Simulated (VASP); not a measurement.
VASP input:

**INCAR**
```
SYSTEM = Li2S
PREC = Accurate
ENCUT = 520
EDIFF = 1E-6
NELM = 100
ALGO = Normal
LREAL = .FALSE.
LASPH = .TRUE.
ISMEAR = 0
SIGMA = 1.5
GGA = PE
LWAVE = .FALSE.
LCHARG = .FALSE.
ISIF = 2
```

### POSCAR
```
Li2S
1
    0.0000000000     2.9172000000     2.9172000000
    2.9172000000     0.0000000000     2.9172000000
    2.9172000000     2.9172000000     0.0000000000
Li S
2 1
Direct
  0.2500000000   0.2500000000   0.2500000000
  0.7500000000   0.7500000000   0.7500000000
  0.0000000000   0.0000000000   0.0000000000
```

File KPOINTS:
```
Automatic mesh
0
Gamma
5 5 5
0 0 0
```

POTCAR, in this order: Li_sv S (PBE.64 set). Program: vasp_std.

The resulting files:

standard output:
```
 POSCAR found type information on POSCAR LiS
 POSCAR found :  2 types and       3 ions
 Reading from existing POTCAR
 Reading from existing POTCAR
 LDA part: xc-table for (Slater+PW92), standard interpolation
 POSCAR, INCAR and KPOINTS ok, starting setup
 WAVECAR not read
 entering main loop
       N       E                     dE             d eps       ncg     rms          rms(c)
DAV:   1     0.390504070679E+02    0.39050E+02   -0.54990E+03   200   0.115E+03
DAV:   2    -0.693235122255E+01   -0.45983E+02   -0.44245E+02   288   0.188E+02
DAV:   3    -0.120208722539E+02   -0.50885E+01   -0.50711E+01   310   0.564E+01
DAV:   4    -0.122860579037E+02   -0.26519E+00   -0.26496E+00   334   0.127E+01
DAV:   5    -0.122911711190E+02   -0.51132E-02   -0.51129E-02   276   0.174E+00    0.374E+00
DAV:   6    -0.119830871487E+02    0.30808E+00   -0.72164E-01   208   0.378E+00    0.284E+00
DAV:   7    -0.119711407037E+02    0.11946E-01   -0.18422E-01   270   0.213E+00    0.173E+00
DAV:   8    -0.119824856708E+02   -0.11345E-01   -0.35204E-02   270   0.130E+00    0.589E-01
DAV:   9    -0.119816302435E+02    0.85543E-03   -0.26597E-03   260   0.286E-01    0.255E-01
DAV:  10    -0.119823028424E+02   -0.67260E-03   -0.16933E-03   216   0.250E-01    0.141E-01
DAV:  11    -0.119823059108E+02   -0.30684E-05   -0.69832E-05   296   0.712E-02    0.385E-02
DAV:  12    -0.119823144011E+02   -0.84904E-05   -0.10853E-05   216   0.238E-02    0.140E-02
DAV:  13    -0.119823139483E+02    0.45283E-06   -0.36800E-06   302   0.112E-02
   1 F= -.11982314E+02 E0= -.11939134E+02  d E =-.863596E-01
```

File OUTCAR:
```
------------------------ aborting loop because EDIFF is reached ----------------------------------------
  FORCE on cell =-STRESS in cart. coord.  units (eV):
  Direction    XX          YY          ZZ          XY          YZ          ZX
  --------------------------------------------------------------------------------------
  Total       -0.7370682     -0.7370682     -0.7370682     -0.0000000     -0.0000000     -0.0000000
  in kB      -23.7842598    -23.7842598    -23.7842598     -0.0000000     -0.0000000     -0.0000000
  external PRESSURE =     -23.7842598 kB  Pullay stress =       0.0000000 kB
  volume of cell :       49.65
      direct lattice vectors                 reciprocal lattice vectors
     0.000000000  2.917200000  2.917200000    -0.171397230  0.171397230  0.171397230
     2.917200000  0.000000000  2.917200000     0.171397230 -0.171397230  0.171397230
     2.917200000  2.917200000  0.000000000     0.171397230  0.171397230 -0.171397230
 POSITION                                       TOTAL-FORCE (eV/Angst)
 -----------------------------------------------------------------------------------
      1.45860      1.45860      1.45860         0.000000      0.000000      0.000000
      4.37580      4.37580      4.37580        -0.000000     -0.000000     -0.000000
      0.00000      0.00000      0.00000         0.000000     -0.000000      0.000000
 -----------------------------------------------------------------------------------
    total drift:                                0.000000     -0.000000      0.000000
  FREE ENERGIE OF THE ION-ELECTRON SYSTEM (eV)
  ---------------------------------------------------
  free  energy   TOTEN  =       -11.9823139483 eV

  energy  without entropy=      -11.8959543037  energy(sigma->0) =      -11.93913413
```
(Selected blocks of OUTCAR.)

The run ends quietly. Is anything wrong with it?

The cause: SIGMA is far too large. The run ends without an error. Against the sound run, the energy per atom (σ→0) goes up by 0.010 eV/atom; the pressure rises by 0.08 GPa; the band gap is nearly the same. To mend it, set SIGMA = 0.05.

The mended run (PBE GGA, plane waves, VASP's PBE PAW potentials (set 64)) converges, and its OSZICAR ends with
```
   1 F= -.11970182E+02 E0= -.11970182E+02  d E =-.179657E-12
```

The compound is Li2S in the antifluorite structure. The cell was not relaxed at this level.
